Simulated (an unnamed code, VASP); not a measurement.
# Hf (0001) in two plane-wave programs, part 2 of 2

Wanted: the spread between two codes on one cell, functional and k mesh. Of the first pair: The structure shown is the start of the unnamed-code relaxation below; VASP solves that cell, so the two are compared at the walk's first step.

VASP 6.6.1 and the unnamed code.

So far: Set-up; the unnamed code: relaxation, PBE; VASP: single point, PBE, start cell, pair 1.

### Step 3. VASP: single point, PBE, start cell, pair 1 (continued)

Level of this step: PBE; plane waves and PAW (Hf_pv) (VASP).

Numbers of over 12 decimals in the logs are rounded to 6 here.

From OUTCAR (step 3):

```text
ion  position               nearest neighbor table
   1  0.667  0.667  0.352-   2 3.13   2 3.13   2 3.13
   2  1.000  0.000  0.451-   1 3.13   1 3.13   1 3.13   3 3.13   3 3.13   3 3.13
   3  0.667  0.667  0.549-   4 3.13   4 3.13   4 3.13   2 3.13   2 3.13   2 3.13
   4  1.000  0.000  0.648-   3 3.13   3 3.13   3 3.13

  LATTYP: Found a hexagonal cell.
 ALAT       =     3.2000000000
 C/A-ratio  =     7.9980000000

 Subroutine GETGRP returns: Found 12 space group operations
 (whereof  6 operations were pure point group operations)

The static configuration has the point symmetry C_3v.
 The point group associated with its full space group is D_3d.

 Found     19 irreducible k-points:

   k-points           NKPTS =     19   k-points in BZ     NKDIM =     19   number of bands    NBANDS=     26

   dimension x,y,z NGX =    24 NGY =   24 NGZ =  168
   dimension x,y,z NGXF=    48 NGYF=   48 NGZF=  336

   ENCUT  =  400.0 eV  29.40 Ry    5.42 a.u.   5.22  5.22 41.74*2*pi/ulx,y,z

   NELECT =      40.0000    total number of electrons

 k-points in reciprocal lattice and weights: Automatic mesh
   0.00000000  0.00000000  0.00000000       0.007
   0.08333333  0.00000000  0.00000000       0.042
   0.16666667  0.00000000  0.00000000       0.042
   0.25000000  0.00000000  0.00000000       0.042
   0.33333333  0.00000000  0.00000000       0.042
   0.41666667  0.00000000  0.00000000       0.042
   0.50000000  0.00000000  0.00000000       0.021
   0.16666667  0.08333333  0.00000000       0.042
   0.25000000  0.08333333  0.00000000       0.083
[...]
-0.41666667  0.25000000  0.00000000       0.083
  -0.33333333  0.33333333  0.00000000       0.014

 dipolmoment           0.000000      0.000000     -0.000000 electrons x Angstroem

 average (electrostatic) potential at core
       1 -43.2754       2 -42.7790       3 -42.7790       4 -43.2754

 E-fermi :  -0.5906

 k-point     1 :       0.0000    0.0000    0.0000
  band No.  band energies     occupation
    ...
     14      -6.4751      2.00000
     15      -5.2635      2.00000
     16      -4.4033      2.00000
     17      -0.6964      1.48447
     18      -0.5694      0.89428
     19      -0.0929      0.01369
     20      -0.0456      0.00856
     21       0.5612      0.00002
     22       0.5612      0.00002
     23       0.6034      0.00001
    ...

 k-point     2 :       0.0833    0.0000    0.0000
  band No.  band energies     occupation
    ...
     14      -6.2767      2.00000
     15      -5.0611      2.00000
     16      -4.1926      2.00000
     17      -0.7477      1.65589
     18      -0.6442      1.26156
     19      -0.2580      0.06939
     20      -0.1413      0.02212
     21       0.2230      0.00059
     22       0.3535      0.00016
     23       0.6214      0.00001
    ...

 k-point     3 :       0.1667    0.0000    0.0000
  band No.  band energies     occupation
    ...
     15      -4.5083      2.00000
     16      -3.6205      2.00000
     17      -1.0612      1.98207
     18      -0.9584      1.95068
     19      -0.6626      1.34495
     20      -0.3611      0.18299
     21      -0.1605      0.02675
     22      -0.0560      0.00949
     23       0.4329      0.00007
     24       0.7740      0.00000
    ...

  Total       -2.2768024     -2.2768024     -2.4146251      0.0000000     -0.0000000      0.0000000
  in kB      -16.0721490    -16.0721490    -17.0450520      0.0000000     -0.0000000      0.0000000
  external PRESSURE =     -16.3964500 kB  Pullay stress =       0.0000000 kB

  energy-cutoff  :      400.00
  volume of cell :      226.97
      direct lattice vectors                 reciprocal lattice vectors
     3.200000000  0.000000000  0.000000000     0.312500000 -0.180421959  0.000000000
     1.600000000  2.771281292  0.000000000     0.000000000  0.360843918  0.000000000
     0.000000000  0.000000000 25.593600000     0.000000000  0.000000000  0.039072268

 POSITION                                       TOTAL-FORCE (eV/Angst)
 -----------------------------------------------------------------------------------
      3.20000      1.84752      9.00000        -0.000000     -0.000000      0.587957
      3.20000      0.00000     11.53120        -0.000000      0.000000     -0.828541
      3.20000      1.84752     14.06240         0.000000     -0.000000      0.828541
      3.20000      0.00000     16.59360        -0.000000      0.000000     -0.587957
 -----------------------------------------------------------------------------------
    total drift:                                0.000128     -0.000074      0.000002

  FREE ENERGIE OF THE ION-ELECTRON SYSTEM (eV)
  ---------------------------------------------------
  free  energy   TOTEN  =       -37.7503442320 eV

  energy  without entropy=      -37.5414683041  energy(sigma->0) =      -37.64590627

 vacuum level on the upper side and lower side of the slab         3.775         3.775

 total charge
# of ion       s       p       d       tot
------------------------------------------
    1        0.409   6.259   1.487   8.155
    2        0.392   6.389   1.539   8.319
    3        0.392   6.389   1.539   8.319
    4        0.409   6.259   1.487   8.155
--------------------------------------------------
tot          1.603  25.295   6.051  32.949

[... 3 further parts left out ...]
```

### Step 4. Side by side

Known differences besides the potentials themselves: the data sets hold 104 valence electrons in the unnamed code (on its default PAW (the set named soft_2) files) and 40 in VASP; the cutoff is 420 eV in the unnamed code and 400 eV in VASP. Total energies have different zeros and are not compared.

Forces (eV/Å; atoms numbered as in POSCAR):

```tsv
atom	unnamed code x, y, z	VASP x, y, z
Hf1	0.000, 0.000, 0.553	0.000, 0.000, 0.588
Hf2	0.000, 0.000, -0.819	0.000, 0.000, -0.829
Hf3	0.000, 0.000, 0.819	0.000, 0.000, 0.829
Hf4	0.000, 0.000, -0.553	0.000, 0.000, -0.588
```

The forces differ by 15 meV/Å r.m.s., which is 3.6 % of the r.m.s. force of 0.415 eV/Å (both taken over all components). Where the cell holds vacuum, a pressure given here is an average over it and none of the material.

### Step 5. The unnamed code: relaxation, PBE

This run makes the geometry at which the two programs are then compared.

The structure compared here is the end of the unnamed-code relaxation.

This is the run of step 2 again, met here at its other cell.

### Step 6. VASP: single point, PBE, relaxed atoms in a fixed cell, pair 2

The same cell, functional, mesh and smearing now go to VASP, with its own data sets.

The input, INCAR:

```
SYSTEM = Hf
PREC = Accurate
ENCUT = 400
EDIFF = 1E-06
NELM = 120
ISMEAR = -1
SIGMA = 0.1
LREAL = .FALSE.
ALGO = Normal
GGA = PE
NBANDS = 26
LASPH = .TRUE.
LORBIT = 11
LWAVE = .FALSE.
LCHARG = .FALSE.
ISIF = 2
LDIPOL = .TRUE.
IDIPOL = 3
DIPOL = 0.5 0.5 0.501
LVHAR = .TRUE.
GGA_COMPAT = .FALSE.
NELMDL = -8
KPAR = 4
```

The input, POSCAR:

```
Hf
1.0
    3.2000000000      0.0000000000      0.0000000000
    1.6000000000      2.7712812921      0.0000000000
    0.0000000000      0.0000000000     25.5936000000
Hf
4
Direct
    0.6666666667      0.6666666667      0.3516504126
    0.0000000000      0.0000000000      0.4505501375
    0.6666666667      0.6666666667      0.5536856114
    0.0000000000      0.0000000000      0.6466544896
```

The input, KPOINTS:

```
Automatic mesh
0
Gamma
12 12 1
0 0 0
```

The projector-augmented-wave data sets are Hf_pv (PBE family, release 64).

Started as:

```bash
$ mpirun -np 4 vasp_std
```

The log of the run:

```text
[... set-up lines as in an earlier step ...]
 entering main loop
       N       E                     dE             d eps       ncg     rms          rms(c)
DAV:   1     0.117122109720E+03    0.11712E+03   -0.20395E+04  1380   0.105E+03
DAV:   2    -0.323894654139E+02   -0.14951E+03   -0.14702E+03  1252   0.246E+02
DAV:   3    -0.405627894267E+02   -0.81733E+01   -0.79394E+01  1198   0.440E+01
DAV:   4    -0.409823245183E+02   -0.41954E+00   -0.41406E+00  1438   0.901E+00
[...]
DAV:  53    -0.378154673396E+02    0.86868E-06   -0.10433E-05  1170   0.143E-02    0.282E-02
DAV:  54    -0.378154658682E+02    0.14714E-05   -0.25623E-05  1152   0.116E-02    0.244E-02
DAV:  55    -0.378154660092E+02   -0.14095E-06   -0.11137E-06   640   0.667E-03
   1 F= -.37815466E+02 E0= -.37717771E+02  d E =-.195391E+00
```

From OUTCAR (step 6):

```text
  Total       -1.8811280     -1.8811280     -1.9849382      0.0000000      0.0000000      0.0000000
  in kB      -13.2790489    -13.2790489    -14.0118541      0.0000000      0.0000000      0.0000000
  external PRESSURE =     -13.5233173 kB  Pullay stress =       0.0000000 kB

 POSITION                                       TOTAL-FORCE (eV/Angst)
 -----------------------------------------------------------------------------------
      3.20000      1.84752      9.00000        -0.000000     -0.000000      0.697466
      0.00000      0.00000     11.53120         0.000000      0.000000     -0.675298
      3.20000      1.84752     14.17081         0.000000     -0.000000      0.026316
      0.00000      0.00000     16.55022         0.000000      0.000000     -0.048484
 -----------------------------------------------------------------------------------
    total drift:                               -0.000000     -0.000000     -0.000708

  FREE ENERGIE OF THE ION-ELECTRON SYSTEM (eV)
  ---------------------------------------------------
  free  energy   TOTEN  =       -37.8154660092 eV

  energy  without entropy=      -37.6200751210  energy(sigma->0) =      -37.71777057

[... 2 parts as in an earlier step ...]

[... 1 further part left out ...]
[key lines of the parts left out:]
E-fermi :  -0.5870
```

### Step 7. Comparison

What differs besides the data sets and the points named for the pairs above, as far as they apply: the data sets hold 104 valence electrons in the unnamed code (on its default PAW (the set named soft_2) files) and 40 in VASP. Total energies have different zeros and are not compared.

Compared:

```tsv
quantity	unnamed code	VASP	difference
work function, lower of the two faces (eV)	4.33	4.33	0.00
work function, higher of the two faces (eV)	4.38	4.38	0.00
```

Forces (eV/Å; atoms numbered as in POSCAR):

```tsv
atom	unnamed code x, y, z	VASP x, y, z
Hf1	0.000, 0.000, 0.660	0.000, 0.000, 0.697
Hf2	0.000, 0.000, -0.657	0.000, 0.000, -0.675
Hf3	0.000, 0.000, -0.001	0.000, 0.000, 0.026
Hf4	0.000, 0.000, -0.002	0.000, 0.000, -0.048
```

The forces differ by 20 meV/Å r.m.s., which is 7.0 % of the r.m.s. force of 0.281 eV/Å (both taken over all components). VASP's last cycles still show a density residual of 2e-03, so its state may not be settled. Where the cell holds vacuum, a pressure given here is an average over it and none of the material.

### Step 8. Summary of results

| Item | Value |
| --- | --- |
| r.m.s. force difference (single point, PBE, start cell, pair 1) | 3.6 % of the r.m.s. force |
| r.m.s. force difference (single point, PBE, relaxed atoms in a fixed cell, pair 2) | 7.0 % of the r.m.s. force |

In words: The r.m.s. force difference is 7.0 % of the r.m.s. force (single point, PBE, relaxed atoms in a fixed cell, pair 2), beyond the 3 % picked in this series as the mark of a large difference. The data sets hold unlike numbers of valence electrons (104 in the unnamed code and 40 in VASP), so part of the differences may come from the potentials. What causes the difference of the single point, PBE, start cell, pair 1 pair stays open here. What causes the difference of the single point, PBE, relaxed atoms in a fixed cell, pair 2 pair stays open here. How closely two codes agree says nothing of how well the functional describes the real material.

[Lines on the potential files, build, host, timing and source positions are cut from VASP's logs without a mark.]

[Logs are printed without paths, hosts, clocks, repeated set-up lines and the standing remarks that a program may print on its own settings, such as how far it seeks lower states.]

[Hosts, paths, dates, database ids (printed as entryN), source tags and the programs' standing remarks are cut or masked in the printed files.]

[VASP runs that did not converge can be left out without a line of their own.]
